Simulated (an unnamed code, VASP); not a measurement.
# Si27C26O (O_C): VASP beside the unnamed code

Wanted: the spread between two codes on one cell, functional and k mesh. The cell is taken from a series of runs on this material, whose earlier steps may have relaxed, scaled, displaced or heated it; both programs get it as it stands.

Program: the unnamed code. Level of theory: plane waves, with VASP 6.6.1 beside it; r2SCAN. Results are calculated unless marked as measured.

## (1) Starting point

The cell holds 54 atoms: 27 Si, 26 C and 1 O. Cell: a = 9.242 Å, b = 9.242 Å, c = 9.242 Å, α = 60.0°, β = 60.0°, γ = 60.0°. It derives from SiC (SiC (F-43m)). Nearest the centre at fractional (0.417, 0.417, 0.417): O54 at 0.01 Å, Si14 at 2.00 Å, Si23 at 2.01 Å, Si15 at 2.01 Å, Si17 at 2.02 Å, C46 at 3.07 Å, C38 at 3.07 Å, C48 at 3.07 Å.

Structure file:

```
Si C O
1.0
     0.00000    6.53489    6.53489
     6.53489    0.00000    6.53489
     6.53489    6.53489    0.00000
Si C O
27 26 1
Direct
  0.99923 0.00046 0.00001
  0.00017 0.00140 0.33272
  0.99914 0.00038 0.66730
  0.00016 0.33316 0.00097
  0.00014 0.33311 0.33266
  0.99871 0.33349 0.66742
  0.99914 0.66775 0.99993
  0.99871 0.66786 0.33304
  0.99870 0.66775 0.66732
  0.33192 0.00141 0.00096
  0.33187 0.00139 0.33267
  0.33226 0.99992 0.66743
  0.33187 0.33310 0.00095
  0.32745 0.32864 0.32827
  0.32698 0.32815 0.68349
  0.33226 0.66785 0.99951
  0.32690 0.68406 0.32772
  0.33239 0.66770 0.66727
  0.66651 0.00039 0.99993
  0.66664 0.99993 0.33305
  0.66655 0.99990 0.66733
  0.66662 0.33349 0.99951
  0.68258 0.32819 0.32782
  0.66648 0.33362 0.66727
  0.66652 0.66775 0.99951
  0.66648 0.66771 0.33318
  0.66603 0.66725 0.66683
  0.08256 0.08381 0.08336
  0.08255 0.08379 0.41744
  0.08281 0.08404 0.75012
  0.08254 0.41789 0.08333
  0.08298 0.41782 0.41735
  0.08280 0.41790 0.74894
  0.08280 0.75057 0.08359
  0.08275 0.74940 0.41746
  0.08283 0.75049 0.75005
  0.41665 0.08379 0.08334
  0.41658 0.08423 0.41736
  0.41668 0.08402 0.74894
  0.41658 0.41782 0.08376
  0.41671 0.41794 0.74889
  0.41668 0.74943 0.08352
  0.41672 0.74935 0.41749
  0.41613 0.75062 0.75018
  0.74933 0.08404 0.08359
  0.74815 0.08403 0.41746
  0.74927 0.08406 0.75005
  0.74815 0.41791 0.08357
  0.74810 0.41795 0.41749
  0.74940 0.41736 0.75019
  0.74926 0.75050 0.08361
  0.74939 0.75064 0.41692
  0.74931 0.75053 0.75010
  0.41591 0.41687 0.41661
```

## (2) the unnamed code: single point, r2SCAN, pair 1

The unnamed code runs on its PAW soft_1 files.

A single point takes one fixed geometry, so differences don't come from the geometry; what else differs is listed under the comparison.

File input.yaml:

```yaml
crystal:
  checkpoint: "../q0.relax.run"
  host: checkpoint
basis:
  ecutwfc: 500
  xc_grid: 2
hamiltonian:
  xc: r2scan
  pseudopotentials: { kind: paw, paw: { folder: soft_1 } }
kpoints:
  mp_grid: { grid: [2, 2, 2], shift: [0.5, 0.5, 0.5] }
scf:
  occupations: { method: fixed }
  max_iter: 60
output:
  forces: true
  eigenvalues: true
  charged_corrections:
    epsilon: 7.06
    static_epsilon: 10.43
    defect_position: [0.416667, 0.416667, 0.416667]
  eigenstates: { localisation: true }
  populations: true
  band_densities: [{ bands: [v1, v1] }, { bands: [c1, c1] }]
  write_density: true
  write_potential: true
  volumetric_format: npy
  elf: true
checkpoint:
  read: "../q0.relax.run"
  write: "../q0.point.run"
  compress: false
  write_wavefunctions: false
  write_every: 100000
```

Started as:

```bash
> dft run input.yaml --threads 4 --pin off --max-ram 7536MiB --backend cpu --events-out ev --progress --plain --runs-dir out
```

Numbers of over 12 decimals in the logs are rounded to 6 here.

What it wrote:

```text
crystal.checkpoint: the structure is that of <dir>, a `relax` run, at its step 7: its result, under r2scan at a charge of 0 e; 54 atoms read, 0 with a starting moment; crystal.structure_sha256 for this input is
Engine: dft, aarch64-unknown-linux-gnu
Pseudopotentials: kind: paw
Pseudopotential: Si, paw, valence charge 4, recommended cutoff 500 eV (meta_gga), soft_1/Si.paw
Pseudopotential: C, paw, valence charge 4, recommended cutoff 500 eV (meta_gga), soft_1/C.paw
Pseudopotential: O, paw, valence charge 6, recommended cutoff 500 eV (meta_gga), soft_1/O.paw
Functional definition: r2SCAN
  parameter k0 = 0.174
  parameter k1 = 0.065
  parameter a1 = 4.9479
  exchange = r2scan_x(k0 = k0, k1 = k1, a1 = a1)
  correlation = r2scan_c
Crystal: 54 atoms, lattice volume = 558.142 Å³
Basis set: ecut = 500 eV, 14163 PW (Γ), exchange–correlation on 144×144×144 points (8 copies of the dense FFT grid, shifted against one another)
Bands: 163, of which v1, the nominal top of the filled ones, is band 109 counted from 1 (108 counted from 0)
Symmetry: 1 space group operations
Space group: P1 (ITA 1), of the structure as read, at distance tolerance 8.2e-5 Å
k-points: 4 of 8 (time reversal used)
Non-local potential: Si, projectors of the file, l = 0: 2, l = 1: 2, l = 2: 1
Non-local potential: C, projectors of the file, l = 0: 2, l = 1: 2, l = 2: 1
Non-local potential: O, projectors of the file, l = 0: 2, l = 1: 2, l = 2: 1
PAW form: soft (Blöchl's): semilocal exchange-correlation on the pseudo side does not see the compensation charge
PAW frozen core: Si, regenerated for the run's functional (the file was generated under x = pbe(κ = 0.804, μ = 0.219515), c = pbe(β = 0.066725))
PAW frozen core: C, regenerated for the run's functional (the file was generated under x = pbe(κ = 0.804, μ = 0.219515), c = pbe(β = 0.066725))
PAW frozen core: O, regenerated for the run's functional (the file was generated under x = pbe(κ = 0.804, μ = 0.219515), c = pbe(β = 0.066725))
PAW one-centre angular grid: Si, 302 points (default); XC on 160 Gauss nodes
PAW one-centre angular grid: C, 302 points (default); XC on 219 of its mesh's 2255 points in the sphere
PAW one-centre angular grid: O, 302 points (default); XC on 160 Gauss nodes
Initial density: read from a saved state, or passed on in memory by an earlier SCF of this step, an earlier step, the calling program or the single point that the run made first
Initial wavefunctions: those read from a saved state, or passed on in memory by an earlier step or the calling program
Functional: x = r2scan, c = r2scan; τ floored in thin density (d = 2e-4 eV/Å³)
SCF iter   1: F=—  HF=-24380.623625 eV  |F-HF|=—  |Δ(HF+E_count)|=         —  Δρ=1.18e-6  dr2=5.85e-9  dr2_τ=7.35e-10  ethr=8.49e-12  ⟨swp⟩=3.0  Hψ=1528  notcnv=0
preconditioner: auto → Resta (q_TF=auto, 2.333 Å⁻¹)  ε∞=4.3  [insulator: Δε(μ)=0.844 eV  Ē_g=12.729 eV  n_scr=112 (ndim 8)  ℏωp=23.1 eV  f_vac=0.000  ε∞_Penn≈4.3]
SCF iter   2: F=-24380.623625 eV  HF=-24380.623625 eV  |F-HF|=1.45e-9  |Δ(HF+E_count)|=   2.38e-9  Δρ=7.06e-7  dr2=2.18e-9  dr2_τ=6.35e-11  ethr=2.69e-12  ⟨swp⟩=8.0  Hψ=3189  notcnv=0
SCF 1 converged in 2 iterations: F = -24380.623625 eV  dr2 = 2.18e-9
  greatest PAW one-centre occupation: 0.878 electrons in one spin orbital (limit 2), on the O atom at site 27 (counted from 0), in its partial waves of l = 0
SCF converged after 2 iterations
Free energy (F): -24380.623625 eV
Harris-Foulkes:  -24380.623625 eV  (|F-HF|=1.45e-9)
Internal energy: -24380.623625 eV  (E = F + TS)
E sigma→0 (E₀):  -24380.623625 eV
Fermi energy:    11.361996 eV
--- Per-component energies (eV) ---
  E_band       = 665.470073
  E_kinetic    = 3690.968425
  E_local      = -2849.196377  (includes V_loc(G=0)·N_el)
  E_nonlocal   = 1214.218710
  E_hartree    = 982.535607
  E_xc         = -2761.739965
  E_vxc        = -3218.485002  (∫ρ·V_xc dr)
  E_paw        = -16799.856829  (= ΣΔE_a)
  E_vpaw       = -288.978241  (= ΣTr[D̂ρ^β])
  E_aug_tail   = 0.000642  (compensation charges beyond the density's cutoff)
  E_vtau       = 151.870839  (kinetic-family band-sum trace: ∫τ·v_τ [+ j·A + Jᵃ·Aᵃ] dr)
  E_ewald      = -7854.814082
  E_core_change = -2.739756  (= ΣΔE_core)
  E_smearing   = -0.000000  (= −TS)
  E_closure    = 0.000000  (closes the sum)
  Σ components = -24380.623625   (vs F -24380.623625, Δ=0.00e0)
--- Forces (eV/Å), atoms counted from 1 ---
  atom   1  Si     0.00026913    -0.00070309    -0.00155427
  atom   2  C     -0.00115031     0.00124517    -0.00097252
  atom   3  Si     0.00174556    -0.00207845     0.00178708
  atom   4  C     -0.00059607     0.00035458    -0.00097142
  atom   5  Si    -0.00058680     0.00083901     0.00015856
  atom   6  C     -0.00052664     0.00099554    -0.00059352
  atom   7  Si     0.00029982    -0.00066905     0.00216951
[...]
atom  36  C     -0.00062482     0.00144734    -0.00164144
  atom  37  Si     0.00031181     0.00154661    -0.00008882
  atom  38  C      0.00000468     0.00122043     0.00033901
  atom  39  Si     0.00301377    -0.00338820     0.00047964
  atom  40  C     -0.00376385     0.00514958    -0.00678099
  atom  41  Si     0.00094060    -0.00397844     0.00220203
  atom  42  C     -0.00057229     0.00005982    -0.00009789
  atom  43  Si    -0.00088254    -0.00182002    -0.00063994
  atom  44  C      0.00122359     0.00232150    -0.00378330
  atom  45  Si     0.00050226     0.00003781     0.01343639
  atom  46  C     -0.00170970    -0.00277211    -0.00774977
  atom  47  Si     0.00078011     0.00021568     0.00125043
  atom  48  C      0.00010542    -0.00020830    -0.00088856
  atom  49  Si    -0.00185418    -0.00041568     0.00380558
  atom  50  C      0.00004381    -0.00084420    -0.00080181
  atom  51  Si     0.00112990     0.00067127     0.00330897
  atom  52  C     -0.00170418     0.00160930    -0.00214734
  atom  53  Si    -0.00077043    -0.00079530     0.00143734
  atom  54  C      0.00010393     0.00053810    -0.00219019
  max |Σ_I F_I| component: 5.57e-3 eV/Å
--- Band table (eV) ---
  k-point 0: bands = [... 105 lower, 8.6466, 9.1722, 9.1727, 11.3620, 12.2056, 12.2066, 12.6335, 12.9484, ... 50 higher]
  k-point 1: bands = [... 105 lower, 8.6217, 8.8321, 9.0407, 11.3236, 12.3487, 12.7486, 12.9576, 13.3928, ... 50 higher]
  k-point 2: bands = [... 105 lower, 8.6222, 8.8322, 9.0412, 11.3238, 12.3490, 12.7492, 12.9572, 13.3930, ... 50 higher]
  k-point 3: bands = [... 105 lower, 8.6220, 8.8322, 9.0410, 11.3236, 12.3487, 12.7483, 12.9577, 13.3926, ... 50 higher]
--- Löwdin populations: 54 sites ---
  site symbol       q [e]
     0     Si      2.9552
     1      C      4.9768
     2     Si      2.9590
     3      C      4.9749
     4     Si      2.9562
     5      C      4.9782
     6     Si      2.9590
     7      C      4.9749
     8     Si      2.9547
     9      C      4.9675
    10     Si      2.9525
    11      C      4.9658
    12     Si      2.9561
    13      C      4.9783
    14     Si      2.9524
    15      C      4.9658
    16     Si      2.9524
    17      C      4.9783
    18     Si      2.9590
    19      C      4.9749
    20     Si      2.9547
    21      C      4.9677
    22     Si      2.9525
    23      C      4.9659
[...]
46     Si      2.9521
    47      C      4.9730
    48     Si      2.9525
    49      C      4.9782
    50     Si      2.9521
    51      C      4.9730
    52     Si      2.9492
    53      C      4.9739
  spilling = 0.010913 (of n_electrons = 218.000000)
--- Band densities, each state counted as filled ---
  window                                       electrons  max residual (eV)  cut levels
  bands: [v1, v1]                               2.000000             2.9e-9           0
  bands: [c1, c1]                               2.000000             2.3e-5           0
```

Run time: 21 s. Hardware: 4 threads of Arm Neoverse V2, shared host; peak memory 2.3 GiB.

## (3) VASP: single point, r2SCAN, pair 1

The same cell, functional and mesh now go to VASP, with its own data sets.

Lines of VASP's logs that name or quote its potential files are left out.

File INCAR:

```
SYSTEM = Si27C26O
PREC = Accurate
ENCUT = 580
EDIFF = 1E-06
NELM = 120
ISMEAR = 0
SIGMA = 0.01
LREAL = Auto
ALGO = Normal
METAGGA = R2SCAN
LASPH = .TRUE.
NBANDS = 152
LORBIT = 11
LWAVE = .FALSE.
LCHARG = .FALSE.
ISIF = 2
ISYM = 0
GGA_COMPAT = .FALSE.
EFERMI = MIDGAP
LMIXTAU = .TRUE.
KPAR = 4
```

File POSCAR:

```
Si27C26O
1.0
    0.0000000000      6.5348887282      6.5348887282
    6.5348887282      0.0000000000      6.5348887282
    6.5348887282      6.5348887282      0.0000000000
Si C O
27 26 1
Direct
    0.9992270535      0.0004593910      0.0000058757
    0.0001660888      0.0014019055      0.3327182893
    0.9991436799      0.0003825224      0.6673031516
    0.0001562966      0.3331561639      0.0009678793
    0.0001418735      0.3331054010      0.3326571927
    0.9987117160      0.3334869368      0.6674150793
    0.9991443184      0.6677488448      0.9999302254
    0.9987063003      0.6678561353      0.3330436565
    0.9987048603      0.6677533347      0.6673213959
    0.3319159043      0.0014056946      0.0009600209
    0.3318713360      0.0013916658      0.3326650509
    0.3322632620      0.9999183349      0.6674270363
    0.3318676975      0.3331027741      0.0009530860
    0.3274487706      0.3286421311      0.3282663762
    0.3269835013      0.3281488731      0.6834945124
    0.3322580607      0.6678496504      0.9995129737
    0.3269012579      0.6840573282      0.3277183651
    0.3323938546      0.6676992265      0.6672716353
    0.6665079013      0.0003856032      0.9999304230
    0.6666354030      0.9999321196      0.3330450625
    0.6665454112      0.9998996209      0.6673346238
    0.6666173944      0.3334906392      0.9995136315
    0.6825819201      0.3281906911      0.3278249759
    0.6664837414      0.3336190765      0.6672712449
    0.6665171828      0.6677530711      0.9995075283
    0.6664797305      0.6677079449      0.3331787570
    0.6660263984      0.6672485784      0.6668271702
    0.0825564431      0.0838110639      0.0833557523
    0.0825457534      0.0837876358      0.4174385432
    0.0828070256      0.0840384156      0.7501165665
    0.0825443930      0.4178855038      0.0833310358
    0.0829786057      0.4178240652      0.4173527063
    0.0827993912      0.4179035189      0.7489360438
    0.0827991387      0.7505652637      0.0835919750
    0.0827500073      0.7494036749      0.4174626586
    0.0828265644      0.7504940768      0.7500510078
    0.4166451853      0.0837875969      0.0833352461
    0.4165802328      0.0842326427      0.4173573620
    0.4166766925      0.0840184345      0.7489449044
    0.4165790891      0.4178211586      0.0837563442
    0.4167063760      0.4179383226      0.7488915016
    0.4166762282      0.7494265973      0.0835193219
    0.4167159737      0.7493491849      0.4174949696
    0.4161270693      0.7506224745      0.7501812159
    0.7493299242      0.0840373969      0.0835882933
    0.7481517048      0.0840339288      0.4174556519
    0.7492650213      0.0840567406      0.7500539491
    0.7481454385      0.4179141992      0.0835745109
    0.7480960607      0.4179514437      0.4174859462
    0.7493977064      0.4173552345      0.7501854314
    0.7492635701      0.7505001323      0.0836148283
    0.7493851810      0.7506353230      0.4169172758
    0.7493143865      0.7505251831      0.7500957741
    0.4159143746      0.4168705556      0.4166143364
```

File KPOINTS:

```
Points of the shifted mesh
8
Reciprocal
 0.2500000000  0.2500000000  0.2500000000 1
 0.2500000000  0.2500000000  0.7500000000 1
 0.2500000000  0.7500000000  0.2500000000 1
 0.2500000000  0.7500000000  0.7500000000 1
 0.7500000000  0.2500000000  0.2500000000 1
 0.7500000000  0.2500000000  0.7500000000 1
 0.7500000000  0.7500000000  0.2500000000 1
 0.7500000000  0.7500000000  0.7500000000 1
```

Potentials, in the order of the species: Si, C and O (PBE family, release 64).

Started as:

```bash
> mpirun -np 8 vasp_std
```

What it wrote:

```text
[banner, memory and clock lines left out]
running    8 mpi-ranks, on    1 nodes
[...]
|                                                                             |
|           W    W    AA    RRRRR   N    N  II  N    N   GGGG   !!!           |
|           W    W   A  A   R    R  NN   N  II  NN   N  G    G  !!!           |
|           W    W  A    A  R    R  N N  N  II  N N  N  G       !!!           |
|           W WW W  AAAAAA  RRRRR   N  N N  II  N  N N  G  GGG   !            |
|           WW  WW  A    A  R   R   N   NN  II  N   NN  G    G                |
|           W    W  A    A  R    R  N    N  II  N    N   GGGG   !!!           |
|                                                                             |
|     For optimal performance we recommend to set                             |
|       NCORE = 2 up to number-of-cores-per-socket                            |
|     NCORE specifies how many cores store one orbital (NPAR=cpu/NCORE).      |
|     This setting can greatly improve the performance of VASP for DFT.       |
[...]
|               ----> ADVICE to this user running VASP <----                  |
|                                                                             |
|     You enforced a specific xc type in the INCAR file but a different       |
|     [... a line on the potential file left out ...]
|     I HOPE YOU KNOW WHAT YOU ARE DOING!                                     |
|                                                                             |

 LDA part: xc-table for (None), standard interpolation
 POSCAR, INCAR and KPOINTS ok, starting setup
[...]
entering main loop
       N       E                     dE             d eps       ncg     rms          rms(c)
DAV:   1     0.597856435445E+03    0.59786E+03   -0.11001E+05  2432   0.146E+03
DAV:   2    -0.522428345607E+03   -0.11203E+04   -0.10620E+04  2992   0.250E+02
DAV:   3    -0.599499641401E+03   -0.77071E+02   -0.76295E+02  2992   0.609E+01
DAV:   4    -0.601062384765E+03   -0.15627E+01   -0.15570E+01  3000   0.949E+00
[...]
DAV:  22    -0.518292728961E+03   -0.64457E-05   -0.32854E-05  2768   0.144E-02    0.945E-03
DAV:  23    -0.518292731933E+03   -0.29717E-05   -0.40632E-06  2528   0.538E-03    0.112E-02
DAV:  24    -0.518292731545E+03    0.38798E-06   -0.24263E-07  1424   0.184E-03
   1 F= -.51829273E+03 E0= -.51829273E+03  d E =0.000000E+00
```

Parts of OUTCAR (step 3):

```text
  Total       -2.5571099     -2.5601602     -2.5542477     -1.3226279     -1.3267229     -1.2669922
  in kB       -7.3403268     -7.3490828     -7.3321106     -3.7966771     -3.8084321     -3.6369718
  external PRESSURE =      -7.3405067 kB  Pullay stress =       0.0000000 kB

 POSITION                                       TOTAL-FORCE (eV/Angst)
 -----------------------------------------------------------------------------------
      0.00304      6.52988      6.53284         0.004729     -0.003047     -0.002384
      2.18344      2.17536      0.01025         0.000308     -0.005688     -0.000956
      4.36325     10.89004      6.53179         0.000940      0.002377      0.000875
      2.18346      0.00735      2.17816        -0.001183     -0.003478     -0.000953
      4.35068      2.17480      2.17773         0.000860      0.001275      0.002184
      6.54078     10.88795      8.70577         0.001236      0.000184      0.003799
     10.89810     13.06373     10.89296         0.001955      0.001176      0.001226
      6.54077      8.70284     10.89080         0.001375      0.000942      0.000986
      8.72456     10.88730     10.89012        -0.004285     -0.002176     -0.002894
      0.01546      2.17531      2.17822         0.001194     -0.003674      0.000727
      2.18302      4.34267      2.17784        -0.000589      0.000887      0.002094
     10.89592      6.53286      8.70566         0.001312     -0.001526      0.005814
      2.18302      2.17495      4.34551        -0.001385      0.000039      0.002919
      4.29282      4.28503      4.28748        -0.006570     -0.013914     -0.000405
[...]
-----------------------------------------------------------------------------------
    total drift:                                0.007845      0.002647      0.000538

  FREE ENERGIE OF THE ION-ELECTRON SYSTEM (eV)
  ---------------------------------------------------
  free  energy   TOTEN  =      -518.2927315450 eV

  energy  without entropy=     -518.2927315450  energy(sigma->0) =     -518.29273155

[... 1 further part left out ...]
```

The run ends at a pressure of -0.73 GPa, with forces up to 0.039 eV/Å.

## (4) Side by side

Known differences besides the potentials themselves: VASP keeps PBE cores, the unnamed code makes them for the functional; fixed occupations in the unnamed code, narrow Gaussian smearing in VASP; the cutoff is 500 eV in the unnamed code and 580 eV in VASP (PREC = Accurate, projectors in real space). Total energies have different zeros and are not compared.

Compared:

```
              quantity  unnamed  VASP  difference
gap on the k mesh (eV)   0.844  0.851      -0.007
```

The largest component of a force difference here is 20 meV/Å. A gap on the mesh is an upper bound, since the band edges may lie between its points.

[end of part 1 of 2]

[Lines on the potential files, build, host, timing and source positions are cut from VASP's logs without a mark.]

[Logs are printed without paths, hosts, clocks, repeated set-up lines and the standing remarks that a program may print on its own settings, such as how far it seeks lower states.]

[Hosts, paths, dates, database ids (printed as entryN), source tags and the programs' standing remarks are cut or masked in the printed files.]

[VASP runs that did not converge can be left out without a line of their own.]
